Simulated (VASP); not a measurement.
These are PBEsol GGA with spin-orbit coupling, VASP's PBE PAW potentials (set 64) (plane waves; VASP) values and carry that method's errors.

The input files of a VASP run:

File KPOINTS:
```
Automatic mesh
0
Gamma
5 5 5
0 0 0
```

File POSCAR:
```
TiSb2
3.3514550
 -1.0000000000   1.0000000000   0.8646960798
  1.0000000000  -1.0000000000   0.8646960798
  1.0000000000   1.0000000000  -0.8646960798
Ti Sb
2 4
Cart
  0.0000000000   0.0000000000   0.4323480399
 -0.0000000000   0.0000000000   1.2970441196
  0.6959200000   0.3040800000   0.8646960798
  0.3040800000   0.6959200000   0.0000000000
 -0.3040800000   0.6959200000   0.8646960798
  1.3040800000   0.3040800000  -0.0000000000
```

**INCAR**
```
NELM=100
ENCUT=300   # plane-wave cut-off (eV)
GGA_COMPAT=.False.
LREAL=.False.   # projection in real space or not
MAGMOM=18*0.0
LORBIT=11   # lm-projected
ALGO=Normal   # blocked Davidson
ISMEAR=-1   # Fermi-Dirac
LNONCOLLINEAR=.True.
EDIFF=1E-6   # SCF stop (eV)
PREC=Accurate
LCHARG=.False.
LWAVE=.False.
LMAXMIX=4
LSORBIT=.True.
ISIF=2
GGA=PS   # PBEsol
SIGMA=0.1   # width (eV)
LASPH=.True.   # aspherical one-centre terms
SYSTEM=TiSb2
```

POTCAR, in this order: Ti_sv Sb (PBE.64 set). Program: vasp_ncl.

Output

### OSZICAR
```
       N       E                     dE             d eps       ncg     rms          rms(c)
DAV:   1     0.359733314725E+03    0.35973E+03   -0.14444E+04  2056   0.112E+03
DAV:   2     0.121381077752E+02   -0.34760E+03   -0.34024E+03  2036   0.379E+02
DAV:   3    -0.353413802727E+02   -0.47479E+02   -0.46775E+02  2820   0.128E+02
DAV:   4    -0.404682307229E+02   -0.51269E+01   -0.50913E+01  2912   0.352E+01
DAV:   5    -0.407953387061E+02   -0.32711E+00   -0.32656E+00  2740   0.821E+00    0.146E+01
DAV:   6    -0.397047544062E+02    0.10906E+01   -0.47066E+01  2616   0.411E+01    0.912E+00
DAV:   7    -0.381154600957E+02    0.15893E+01   -0.19410E+01  2520   0.249E+01    0.498E+00
DAV:   8    -0.379785353245E+02    0.13692E+00   -0.12565E+00  2324   0.780E+00    0.756E-01
DAV:   9    -0.379814732252E+02   -0.29379E-02   -0.63448E-02  2656   0.178E+00    0.554E-01
DAV:  10    -0.379806144283E+02    0.85880E-03   -0.48693E-03  2792   0.555E-01    0.291E-01
DAV:  11    -0.379806477217E+02   -0.33293E-04   -0.11673E-03  2688   0.304E-01    0.717E-02
DAV:  12    -0.379805817506E+02    0.65971E-04   -0.51751E-04  2516   0.185E-01    0.267E-02
DAV:  13    -0.379805750450E+02    0.67057E-05   -0.28746E-05  2644   0.299E-02    0.427E-03
DAV:  14    -0.379805757142E+02   -0.66923E-06   -0.12074E-06  1636   0.591E-03
   1 F= -.37980576E+02 E0= -.37947148E+02  d E =-.668562E-01  mag=     0.0000    -0.0000     0.0000
```

### OUTCAR
```
------------------------ aborting loop because EDIFF is reached ----------------------------------------
  FORCE on cell =-STRESS in cart. coord.  units (eV):
  Direction    XX          YY          ZZ          XY          YZ          ZX
  --------------------------------------------------------------------------------------
  Total       -2.5461374     -2.5461374     -2.3873573      0.0000000      0.0000000      0.0000000
  in kB      -31.3306031    -31.3306031    -29.3767903      0.0000000      0.0000000      0.0000000
  external PRESSURE =     -30.6793321 kB  Pullay stress =       0.0000000 kB
  volume of cell :      130.20
      direct lattice vectors                 reciprocal lattice vectors
    -3.351455000  3.351455000  2.897990000     0.000000000  0.149188934  0.172533377
     3.351455000 -3.351455000  2.897990000     0.149188934  0.000000000  0.172533377
     3.351455000  3.351455000 -2.897990000     0.149188934  0.149188934  0.000000000
 POSITION                                       TOTAL-FORCE (eV/Angst)
 -----------------------------------------------------------------------------------
      0.00000      0.00000      1.44900         0.000000     -0.000000      0.000000
      0.00000      0.00000      4.34699         0.000000     -0.000000      0.000000
      2.33234      1.01911      2.89799        -0.092626      0.092626      0.000000
      1.01911      2.33234      0.00000         0.092626     -0.092626      0.000000
     -1.01911      2.33234      2.89799        -0.092626     -0.092626     -0.000000
      4.37057      1.01911      0.00000         0.092626      0.092626      0.000000
 -----------------------------------------------------------------------------------
    total drift:                               -0.000000      0.000000     -0.000000
  FREE ENERGIE OF THE ION-ELECTRON SYSTEM (eV)
  ---------------------------------------------------
  free  energy   TOTEN  =       -37.9805757142 eV

  energy  without entropy=      -37.9137195615  energy(sigma->0) =      -37.94714764

 total charge

# of ion       s       p       d       tot
------------------------------------------
    1        2.153   6.095   1.987  10.236
    2        2.153   6.095   1.987  10.236
    3        1.156   1.245   0.045   2.447
    4        1.156   1.245   0.045   2.447
    5        1.156   1.245   0.045   2.447
    6        1.156   1.245   0.045   2.447
--------------------------------------------------
tot          8.932  17.172   4.156  30.260

 magnetization (x)

# of ion       s       p       d       tot
------------------------------------------
    1       -0.000   0.000   0.000   0.000
    2       -0.000  -0.000   0.000   0.000
    3        0.000  -0.000  -0.000  -0.000
    4        0.000  -0.000   0.000  -0.000
    5       -0.000   0.000  -0.000   0.000
    6       -0.000   0.000  -0.000   0.000
--------------------------------------------------
tot          0.000  -0.000   0.000   0.000

 magnetization (y)

# of ion       s       p       d       tot
------------------------------------------
    1        0.000  -0.000  -0.000  -0.000
    2        0.000   0.000  -0.000  -0.000
    3       -0.000   0.000   0.000   0.000
    4       -0.000   0.000   0.000   0.000
    5        0.000  -0.000  -0.000  -0.000
    6        0.000  -0.000  -0.000  -0.000
--------------------------------------------------
tot         -0.000   0.000  -0.000  -0.000

 magnetization (z)

# of ion       s       p       d       tot
------------------------------------------
    1        0.000   0.000   0.000   0.000
    2        0.000   0.000   0.000   0.000
    3       -0.000   0.000   0.000  -0.000
    4        0.000   0.000   0.000   0.000
    5        0.000   0.000   0.000   0.000
    6        0.000   0.000   0.000   0.000
--------------------------------------------------
tot         -0.000   0.000   0.000  -0.000

 Ion:    1  E_soc:     -0.0126658

 Ion:    2  E_soc:     -0.0126658

 Ion:    3  E_soc:     -0.1219935

 Ion:    4  E_soc:     -0.1219935

 Ion:    5  E_soc:     -0.1219935

 Ion:    6  E_soc:     -0.1219935
```
(Selected blocks of OUTCAR.)

At this cut-off the stress carries a Pulay error, which pulls relaxed volumes low.

The structure comes from a computed database's TiSb2 entry (I4/mcm); how it stands against other phases isn't given here. The cell was not relaxed at this level. The run is one of a series of settings (GGA_COMPAT = .FALSE., LNONCOLLINEAR = .TRUE., LSORBIT = .TRUE., MAGMOM = 0.0 0.0 0.0 0.0 0.0 0.0 0.0 0.0 0.0 0.0 0.0 0.0 0.0 0.0 0.0 0.0 0.0 0.0, program vasp_ncl against the base run), some of them coarse on purpose.
